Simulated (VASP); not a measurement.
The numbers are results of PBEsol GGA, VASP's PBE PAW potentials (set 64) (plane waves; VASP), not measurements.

VASP ran on this input.

**KPOINTS**
```
kpoints
0
Gamma
 12 12 3
```

**INCAR**
```
LWAVE=.False.
ENCUT=400
NBANDS=135
LREAL=.False.   # projection in real space or not
EDIFF=1E-7
PREC=Accurate
LMAXMIX=4
GGA=PS   # PBEsol
NEDOS=1001   # DOS grid
LOPTICS=.True.
LCHARG=.False.
ALGO=Normal   # blocked Davidson
SIGMA=0.01   # width (eV)
ISMEAR=0
SYSTEM=GaSe
CSHIFT=0.1
LASPH=.True.
NELM=100   # most electronic steps
```

**POSCAR**
```
GaSe
1
    3.7430572862    -0.0000000000    -0.0000000000
   -1.8715286431     3.2415827956     0.0000000000
    0.0000000000     0.0000000000    16.4887767687
Ga Se
4 4
Direct
  0.0000000000   0.0000000000   0.0736022929
  0.0000000000   0.0000000000   0.9263977071
  0.6666670000   0.3333330000   0.4264129359
  0.6666670000   0.3333330000   0.5735870641
  0.6666670000   0.3333330000   0.8551724177
  0.6666670000   0.3333330000   0.1448275823
  0.3333330000   0.6666670000   0.6448168546
  0.3333330000   0.6666670000   0.3551831454
```

POTCAR, in this order: Ga_d Se (PBE.64 set). Program: vasp_std.

What VASP printed:

### OUTCAR
```
 ion  position               nearest neighbor table
   1  0.000  0.000  0.074-   2 2.43   6 2.46   6 2.46   6 2.46
   2  0.000  0.000  0.926-   1 2.43   5 2.46   5 2.46   5 2.46
   3  0.667  0.333  0.426-   4 2.43   8 2.46   8 2.46   8 2.46
   4  0.667  0.333  0.574-   3 2.43   7 2.46   7 2.46   7 2.46
   5  0.667  0.333  0.855-   2 2.46   2 2.46   2 2.46
   6  0.667  0.333  0.145-   1 2.46   1 2.46   1 2.46
   7  0.333  0.667  0.645-   4 2.46   4 2.46   4 2.46
   8  0.333  0.667  0.355-   3 2.46   3 2.46   3 2.46
  LATTYP: Found a hexagonal cell.
 ALAT       =     3.7430572862
 C/A-ratio  =     4.4051628142
 Subroutine PRICEL returns:
 Original cell was already a primitive cell.
 Subroutine GETGRP returns: Found 12 space group operations
The static configuration has the point symmetry D_3h.
The dynamic configuration has the point symmetry D_3h.
 Subroutine INISYM returns: Found 12 space group operations
 Subroutine IBZKPT returns following result:
 Found     38 irreducible k-points:

 Following reciprocal coordinates:
            Coordinates               Weight
  0.000000  0.000000  0.000000      1.000000
  0.083333 -0.000000  0.000000      6.000000
  0.166667  0.000000  0.000000      6.000000
  0.250000  0.000000  0.000000      6.000000
  0.333333  0.000000  0.000000      6.000000
  0.416667  0.000000  0.000000      6.000000
  0.500000  0.000000  0.000000      3.000000
  0.083333  0.083333  0.000000      6.000000
  0.166667  0.083333  0.000000     12.000000
  0.250000  0.083333  0.000000     12.000000
  0.333333  0.083333  0.000000     12.000000
  0.416667  0.083333  0.000000     12.000000
  0.166667  0.166667  0.000000      6.000000
  0.250000  0.166667  0.000000     12.000000
  0.333333  0.166667  0.000000     12.000000
  0.416667  0.166667  0.000000      6.000000
  0.250000  0.250000  0.000000      6.000000
  0.333333  0.250000  0.000000     12.000000
  0.333333  0.333333  0.000000      2.000000
  0.000000  0.000000  0.333333      2.000000
  0.083333 -0.000000  0.333333     12.000000
  0.166667  0.000000  0.333333     12.000000
  0.250000  0.000000  0.333333     12.000000
  0.333333  0.000000  0.333333     12.000000
  0.416667  0.000000  0.333333     12.000000
  0.500000  0.000000  0.333333      6.000000
  0.083333  0.083333  0.333333     12.000000
  0.166667  0.083333  0.333333     24.000000
  0.250000  0.083333  0.333333     24.000000
  0.333333  0.083333  0.333333     24.000000
  0.416667  0.083333  0.333333     24.000000
  0.166667  0.166667  0.333333     12.000000
  0.250000  0.166667  0.333333     24.000000
  0.333333  0.166667  0.333333     24.000000
  0.416667  0.166667  0.333333     12.000000
  0.250000  0.250000  0.333333     12.000000
  0.333333  0.250000  0.333333     24.000000
  0.333333  0.333333  0.333333      4.000000
   k-points           NKPTS =     38   k-points in BZ     NKDIM =     38   number of bands    NBANDS=    135
   number of dos      NEDOS =   1001   number of ions     NIONS =      8
   total plane-waves  NPLWV =  62208
   dimension x,y,z NGX =    24 NGY =   24 NGZ =  108
   dimension x,y,z NGXF=    48 NGYF=   48 NGZF=  216
   ions per type =               4   4
   PREC   = accura    normal or accurate (medium, high low for compatibility)
   ISTART =      0    job   : 0-new  1-cont  2-samecut
   ICHARG =      2    charge: 1-file 2-atom 10-const
   ISPIN  =      1    spin polarized calculation?
   LNONCOLLINEAR =      F non collinear calculations
   LSORBIT =      F    spin-orbit coupling
   INIWAV =      1    electr: 0-lowe 1-rand  2-diag
   ENCUT  =  400.0 eV  29.40 Ry    5.42 a.u.   6.10  6.10 26.89*2*pi/ulx,y,z
...
```

File OSZICAR:
```
       N       E                     dE             d eps       ncg     rms          rms(c)
DAV:   1     0.659756561338E+03    0.65976E+03   -0.18227E+04 13211   0.668E+02
DAV:   2     0.889437494029E+02   -0.57081E+03   -0.47523E+03 10260   0.244E+02
DAV:   3    -0.278214387522E+02   -0.11677E+03   -0.11234E+03 12899   0.755E+01
DAV:   4    -0.337598717193E+02   -0.59384E+01   -0.59026E+01 11873   0.177E+01
DAV:   5    -0.338553574452E+02   -0.95486E-01   -0.95455E-01 14248   0.229E+00    0.747E+00
DAV:   6    -0.333603927999E+02    0.49496E+00   -0.15175E-01 17096   0.491E+00    0.456E+00
DAV:   7    -0.332428569738E+02    0.11754E+00   -0.19522E-01 12864   0.139E+00    0.607E-01
DAV:   8    -0.332442275895E+02   -0.13706E-02   -0.39675E-02 12465   0.680E-01    0.398E-01
DAV:   9    -0.332450966950E+02   -0.86911E-03   -0.38476E-03 12040   0.158E-01    0.156E-01
DAV:  10    -0.332450589380E+02    0.37757E-04   -0.36121E-04 12553   0.608E-02    0.531E-02
DAV:  11    -0.332451611974E+02   -0.10226E-03   -0.85806E-05 11664   0.215E-02    0.257E-02
DAV:  12    -0.332451666823E+02   -0.54850E-05   -0.91570E-06 12801   0.106E-02    0.135E-02
DAV:  13    -0.332451687098E+02   -0.20275E-05   -0.27436E-06 12016   0.334E-03    0.159E-03
DAV:  14    -0.332451690117E+02   -0.30186E-06   -0.21765E-07 11793   0.114E-03    0.660E-04
DAV:  15    -0.332451690796E+02   -0.67961E-07   -0.77450E-08 10752   0.727E-04
   1 F= -.33245169E+02 E0= -.33245169E+02  d E =-.163849E-12
 imaginary and real dielectric function
```

OUTCAR:
```
------------------------ aborting loop because EDIFF is reached ----------------------------------------
  FORCE on cell =-STRESS in cart. coord.  units (eV):
  Direction    XX          YY          ZZ          XY          YZ          ZX
  --------------------------------------------------------------------------------------
  Total       -0.0153602     -0.0153602     -0.0773783      0.0000000      0.0000000      0.0000000
  in kB       -0.1230087     -0.1230087     -0.6196660      0.0000000      0.0000000      0.0000000
  external PRESSURE =      -0.2885611 kB  Pullay stress =       0.0000000 kB
  volume of cell :      200.07
      direct lattice vectors                 reciprocal lattice vectors
     3.743057286  0.000000000  0.000000000     0.267161286  0.154245636  0.000000000
    -1.871528643  3.241582796  0.000000000     0.000000000  0.308491272  0.000000000
     0.000000000  0.000000000 16.488776769     0.000000000  0.000000000  0.060647313
 POSITION                                       TOTAL-FORCE (eV/Angst)
 -----------------------------------------------------------------------------------
      0.00000      0.00000      1.21361        -0.000000      0.000000      0.016276
      0.00000      0.00000     15.27516        -0.000000      0.000000     -0.016276
      1.87153      1.08053      7.03103        -0.000000      0.000000     -0.017542
      1.87153      1.08053      9.45775        -0.000000      0.000000      0.017542
      1.87153      1.08053     14.10075         0.000000     -0.000000     -0.021110
      1.87153      1.08053      2.38803         0.000000     -0.000000      0.021110
     -0.00000      2.16106     10.63224        -0.000000      0.000000      0.021455
     -0.00000      2.16106      5.85654         0.000000      0.000000     -0.021455
 -----------------------------------------------------------------------------------
    total drift:                               -0.001361      0.000780      0.000000
  FREE ENERGIE OF THE ION-ELECTRON SYSTEM (eV)
  ---------------------------------------------------
  free  energy   TOTEN  =       -33.2451690796 eV

  energy  without entropy=      -33.2451690796  energy(sigma->0) =      -33.24516908

 plasma frequency squared (from intraband transitions) (eV^2)
  --------------------------------------------------------------------------------------
       0.000       0.000       0.000
       0.000       0.000       0.000
       0.000       0.000       0.000

 plasma frequency squared (from interband transitions, int dw w eps(2)(w)) (eV^2)
  --------------------------------------------------------------------------------------
     279.284       0.000       0.000       0.000      -0.000       0.000
       0.000      -0.000     279.284       0.000      -0.000       0.000
      -0.000      -0.000      -0.000      -0.000     278.413       0.000
```
(Selected blocks of OUTCAR.)

### OUTCAR
```
 val. band max:        2.9483651085   @ k =   0.0000   0.0000   0.0000

 cond. band min:       4.0574347144   @ k =   0.0000   0.0000   0.0000


 Fermi energy:         2.9910193810

 k-point     1 :       0.0000    0.0000    0.0000
  band No.  band energies     occupation
      1     -12.0378      2.00000
      2     -12.0234      2.00000
      3     -11.9060      2.00000
      4     -11.9060      2.00000
      5     -11.8919      2.00000
      6     -11.8919      2.00000
      7     -11.8410      2.00000
      8     -11.8410      2.00000
      9     -11.8403      2.00000
     10     -11.8403      2.00000
     11     -11.8270      2.00000
     12     -11.8270      2.00000
     13     -11.8262      2.00000
     14     -11.8262      2.00000
     15     -11.6982      2.00000
     16     -11.6819      2.00000
     17     -11.6805      2.00000
     18     -11.6805      2.00000
     19     -11.6665      2.00000
     20     -11.6665      2.00000
     21     -11.1736      2.00000
     22     -11.0524      2.00000
     23     -10.9311      2.00000
     24     -10.8034      2.00000
     25      -4.0113      2.00000
     26      -3.7212      2.00000
     27      -1.5502      2.00000
     28      -0.6879      2.00000
     29       1.5558      2.00000
     30       1.7388      2.00000
     31       1.7388      2.00000
     32       1.8026      2.00000
     33       1.8026      2.00000
     34       1.8667      2.00000
     35       1.8667      2.00000
     36       1.9354      2.00000
     37       1.9354      2.00000
     38       2.9484      2.00000
     39       4.0574      0.00000
     40       4.8958      0.00000
     41       5.2965      0.00000
     42       5.3242      0.00000
     43       7.0873      0.00000
     44       7.0874      0.00000
     45       7.1312      0.00000
     46       7.1312      0.00000
     47       8.4828      0.00000
     48       8.4828      0.00000
     49       8.5465      0.00000
     50       8.5465      0.00000
     51       9.0816      0.00000
...
```

The dielectric response may not be converged in the k-mesh; for small gaps it tends to come out too large. Without a dispersion term in the relaxation, distances and binding between the weakly bound layers, chains or molecules are unreliable, and so is what depends on them.

The structure comes from a computed database's GaSe entry (P-6m2); how it stands against other phases isn't given here. It was relaxed first.
